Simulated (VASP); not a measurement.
Calculation: LDA (Ceperley-Alder, Perdew-Zunger), VASP's LDA PAW potentials (set 64) (plane waves; VASP).

VASP input:

File POSCAR:
```
ZrS2
5.6432260
  0.6378966468   0.0000000000   0.0000000000
 -0.3189483234   0.5524347249   0.0000000000
  0.0000000000   0.0000000000   1.0000000569
Zr S
1 2
Direct
  0.0000000000   0.0000000000   0.0000000000
  0.6666670000   0.3333330000   0.7428640803
  0.3333330000   0.6666670000   0.2571359197
```

### KPOINTS
```
Automatic
0
Gamma
16 16 9
0 0 0
```

### INCAR
```
! general
SYSTEM  = ZrS2
PREC    = Accurate
ENCUT   = 400   ! plane-wave cut-off (eV)
LREAL   = .FALSE.   ! projection in real space or not
LASPH   = .TRUE.   ! aspherical one-centre terms
NBANDS  = 48

! electronic loop
EDIFF   = 1E-7   ! SCF stop (eV)
NELM    = 100
ALGO    = Normal
LMAXMIX = 4   ! l cut-off of mixed one-centre charges

! smearing
ISMEAR  = 0
SIGMA   = 0.01

! output
LWAVE   = .FALSE.
LCHARG  = .FALSE.
NEDOS   = 1001

! other
LOPTICS = .TRUE.
CSHIFT  = 0.1
```

POTCAR, in this order: Zr_sv S (LDA.64 set). Program: vasp_std.

Problem. Predict the energy per atom (σ→0).

Solution. 
| Property | Value |
|---|---|
| energy per atom (σ→0) | -7.799 eV/atom |

File OSZICAR:
```
...
DAV:   9    -0.233973567017E+02    0.21725E-02   -0.40435E-03 25928   0.265E-01    0.227E-01
DAV:  10    -0.233973689992E+02   -0.12297E-04   -0.96899E-04 28024   0.907E-02    0.148E-01
DAV:  11    -0.233973484233E+02    0.20576E-04   -0.72620E-05 25824   0.242E-02    0.372E-02
DAV:  12    -0.233973505440E+02   -0.21206E-05   -0.25287E-06 27464   0.661E-03    0.164E-02
DAV:  13    -0.233973502259E+02    0.31808E-06   -0.59180E-07 26360   0.225E-03    0.477E-03
DAV:  14    -0.233973502348E+02   -0.88894E-08   -0.53658E-08 19704   0.759E-04
   1 F= -.23397350E+02 E0= -.23397350E+02  d E =-.255809E-11
 imaginary and real dielectric function
```

The structure comes from a computed database's ZrS2 entry (P-3m1); how it stands against other phases isn't given here. It was relaxed first, which changed the volume by -11 %.
